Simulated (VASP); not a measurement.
Level of theory: PBE GGA, VASP's PBE PAW potentials (set 64) (plane waves; VASP).

VASP input:

**POSCAR**
```
ZnTe
1
    0.0000000000     3.0500000000     3.0500000000
    3.0500000000     0.0000000000     3.0500000000
    3.0500000000     3.0500000000     0.0000000000
Zn Te
1 1
Direct
  0.0000000000   0.0000000000   0.0000000000
  0.2500000000   0.2500000000   0.2500000000
```

### INCAR
```
# general
SYSTEM = ZnTe
PREC   = Normal
ENCUT  = 500
LREAL  = F
LASPH  = T

# electronic loop
EDIFF  = 1E-8
NELM   = 100
ALGO   = Normal

# smearing
ISMEAR = 0
SIGMA  = 0.01

# functional
GGA    = PE

# output
LWAVE  = T
LCHARG = F
```

File KPOINTS:
```
Automatic mesh
0
Gamma
4 4 4
0 0 0
```

POTCAR, in this order: Zn_sv_GW Te_GW (PBE.64 set). Program: vasp_std.

The run wrote:

OSZICAR:
```
       N       E                     dE             d eps       ncg     rms          rms(c)
DAV:   1     0.222045153146E+03    0.22205E+03   -0.14744E+04   395   0.513E+03
DAV:   2     0.996445329278E+01   -0.21208E+03   -0.20776E+03   447   0.926E+02
DAV:   3    -0.457508453050E+01   -0.14540E+02   -0.14339E+02   425   0.335E+02
DAV:   4    -0.522461068849E+01   -0.64953E+00   -0.64707E+00   432   0.455E+01
DAV:   5    -0.530773122833E+01   -0.83121E-01   -0.83100E-01   440   0.122E+01    0.222E+00
DAV:   6    -0.513798134866E+01    0.16975E+00   -0.86788E-01   480   0.997E+01    0.127E+00
DAV:   7    -0.511471958050E+01    0.23262E-01   -0.23761E-01   432   0.375E+01    0.607E-01
DAV:   8    -0.511154443830E+01    0.31751E-02   -0.26323E-02   504   0.125E+01    0.220E-01
DAV:   9    -0.511228302911E+01   -0.73859E-03   -0.30302E-03   440   0.798E-01    0.394E-02
DAV:  10    -0.511237021599E+01   -0.87187E-04   -0.48641E-04   504   0.151E+00    0.170E-02
DAV:  11    -0.511236945704E+01    0.75895E-06   -0.55148E-05   448   0.439E-01    0.547E-03
DAV:  12    -0.511237127577E+01   -0.18187E-05   -0.60334E-06   448   0.144E-01    0.994E-04
DAV:  13    -0.511237184952E+01   -0.57374E-06   -0.53807E-07   416   0.646E-03    0.258E-04
DAV:  14    -0.511237186956E+01   -0.20040E-07   -0.33551E-08   296   0.440E-03    0.125E-04
DAV:  15    -0.511237185237E+01    0.17189E-07   -0.74625E-09   248   0.232E-03    0.203E-05
DAV:  16    -0.511237185688E+01   -0.45120E-08   -0.89066E-10   240   0.160E-03
   1 F= -.51123719E+01 E0= -.51123719E+01  d E =-.357876E-31
```

### OUTCAR
```
------------------------ aborting loop because EDIFF is reached ----------------------------------------
  FORCE on cell =-STRESS in cart. coord.  units (eV):
  Direction    XX          YY          ZZ          XY          YZ          ZX
  --------------------------------------------------------------------------------------
  Total        0.5350757      0.5350757      0.5350757      0.0000000      0.0000000      0.0000000
  in kB       15.1076275     15.1076275     15.1076275      0.0000000      0.0000000      0.0000000
  external PRESSURE =      15.1076275 kB  Pullay stress =       0.0000000 kB
  volume of cell :       56.75
      direct lattice vectors                 reciprocal lattice vectors
     0.000000000  3.050000000  3.050000000    -0.163934426  0.163934426  0.163934426
     3.050000000  0.000000000  3.050000000     0.163934426 -0.163934426  0.163934426
     3.050000000  3.050000000  0.000000000     0.163934426  0.163934426 -0.163934426
 POSITION                                       TOTAL-FORCE (eV/Angst)
 -----------------------------------------------------------------------------------
      0.00000      0.00000      0.00000         0.000000     -0.000000      0.000000
      1.52500      1.52500      1.52500        -0.000000      0.000000     -0.000000
 -----------------------------------------------------------------------------------
    total drift:                               -0.000003     -0.000003     -0.000004
  FREE ENERGIE OF THE ION-ELECTRON SYSTEM (eV)
  ---------------------------------------------------
  free  energy   TOTEN  =        -5.1123718569 eV

  energy  without entropy=       -5.1123718569  energy(sigma->0) =       -5.11237186
```
(Selected blocks of OUTCAR.)

The compound is ZnTe in the zinc blende structure. The cell was not relaxed at this level. The k-mesh is coarse (spacing up to 0.45 per Å, 2π included), so the numbers may not be converged in it.
